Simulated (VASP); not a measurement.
VASP input:

POSCAR:
```
PbI2
1
    2.2800000000    -3.9490760000     0.0000000000
    2.2800000000     3.9490760000     0.0000000000
    0.0000000000     0.0000000000     6.9800000000
Pb I
1 2
Direct
  0.0000000000   0.0000000000   0.0000000000
  0.3333330000   0.6666670000   0.2680000000
  0.6666670000   0.3333330000   0.7320000000
```

### INCAR
```
SYSTEM = PbI2
PREC = Accurate
ENCUT = 400
EDIFF = 1E-6
NELM = 100
ALGO = Normal
LREAL = .FALSE.
LASPH = .TRUE.
ISMEAR = 0
SIGMA = 0.05
GGA = PE
LMAXMIX = 4
LWAVE = .FALSE.
LCHARG = .FALSE.
ISIF = 2
```

### KPOINTS
```
k-points along high-symmetry lines
5
Line-mode
Reciprocal
  0.000000   0.000000   0.000000 ! GAMMA
  0.500000  -0.000000   0.000000 ! M

  0.500000  -0.000000   0.000000 ! M
  0.333333   0.333333   0.000000 ! K

  0.333333   0.333333   0.000000 ! K
  0.000000   0.000000   0.000000 ! GAMMA

  0.000000   0.000000   0.000000 ! GAMMA
  0.000000   0.000000   0.500000 ! A

  0.000000   0.000000   0.500000 ! A
  0.500000  -0.000000   0.500000 ! L

  0.500000  -0.000000   0.500000 ! L
  0.333333   0.333333   0.500000 ! H

  0.333333   0.333333   0.500000 ! H
  0.000000   0.000000   0.500000 ! A

  0.500000  -0.000000   0.500000 ! L
  0.500000  -0.000000   0.000000 ! M

  0.333333   0.333333   0.500000 ! H
  0.333333   0.333333   0.000000 ! K
```

POTCAR, in this order: Pb_d I (PBE.64 set). Program: vasp_std.

The resulting files:

standard output:
```
 POSCAR found type information on POSCAR PbI
 POSCAR found :  2 types and       3 ions
 Reading from existing POTCAR
 Reading from existing POTCAR
 LDA part: xc-table for (Slater+PW92), standard interpolation
 POSCAR, INCAR and KPOINTS ok, starting setup
 WAVECAR not read
 entering main loop
       N       E                     dE             d eps       ncg     rms          rms(c)
DAV:   1     0.211752962519E+03    0.21175E+03   -0.10385E+04  1644   0.113E+03
DAV:   2     0.963934280373E+01   -0.20211E+03   -0.19716E+03  1972   0.302E+02
DAV:   3    -0.774613440700E+01   -0.17385E+02   -0.17138E+02  1952   0.980E+01
DAV:   4    -0.833268046308E+01   -0.58655E+00   -0.58596E+00  2240   0.229E+01
DAV:   5    -0.834247437356E+01   -0.97939E-02   -0.97931E-02  1998   0.232E+00    0.379E+00
DAV:   6    -0.811194175811E+01    0.23053E+00   -0.57464E-01  2058   0.530E+00    0.252E+00
DAV:   7    -0.810516364364E+01    0.67781E-02   -0.22308E-01  1960   0.242E+00    0.118E+00
DAV:   8    -0.810843859969E+01   -0.32750E-02   -0.29648E-02  1694   0.166E+00    0.238E-01
DAV:   9    -0.810842257204E+01    0.16028E-04   -0.42963E-03  1780   0.554E-01    0.110E-01
DAV:  10    -0.810860581052E+01   -0.18324E-03   -0.52483E-04  1740   0.186E-01    0.333E-02
DAV:  11    -0.810863133523E+01   -0.25525E-04   -0.59880E-05  1920   0.471E-02    0.156E-02
DAV:  12    -0.810863316310E+01   -0.18279E-05   -0.15739E-05  1848   0.257E-02    0.312E-03
DAV:  13    -0.810863330508E+01   -0.14198E-06   -0.97915E-07  1312   0.595E-03
   1 F= -.81086333E+01 E0= -.81086333E+01  d E =-.387854E-12
```

File OUTCAR:
```
------------------------ aborting loop because EDIFF is reached ----------------------------------------
  FORCE on cell =-STRESS in cart. coord.  units (eV):
  Direction    XX          YY          ZZ          XY          YZ          ZX
  --------------------------------------------------------------------------------------
  Total        2.3614350      2.3614352      1.3715871      0.0000000      0.0000000      0.0000000
  in kB       30.1002999     30.1003023     17.4830905      0.0000000      0.0000000      0.0000000
  external PRESSURE =      25.8945642 kB  Pullay stress =       0.0000000 kB
  volume of cell :      125.69
      direct lattice vectors                 reciprocal lattice vectors
     2.280000000 -3.949076000  0.000000000     0.219298246 -0.126611896  0.000000000
     2.280000000  3.949076000  0.000000000     0.219298246  0.126611896  0.000000000
     0.000000000  0.000000000  6.980000000     0.000000000  0.000000000  0.143266476
  FREE ENERGIE OF THE ION-ELECTRON SYSTEM (eV)
  ---------------------------------------------------
  free  energy   TOTEN  =        -8.1086333051 eV

  energy  without entropy=       -8.1086333051  energy(sigma->0) =       -8.10863331
```
(Selected blocks of OUTCAR.)

The run ends quietly. Is anything wrong with it?

The cause: a line-mode KPOINTS file was used for a self-consistent run. The run ends without an error. Against the sound run, the energy per atom (σ→0) rises by 0.149 eV/atom; the pressure goes up by 1.12 GPa. To mend it, correct KPOINTS.
KPOINTS:
```
Automatic mesh
0
Gamma
4 4 3
0 0 0
```
The mended run (PBE GGA, plane waves, VASP's PBE PAW potentials (set 64)) converges, and its OSZICAR ends with
```
   1 F= -.85548427E+01 E0= -.85548427E+01  d E =-.833593E-11
```

The compound is PbI2 in the 1T layered structure. The cell was not relaxed at this level.
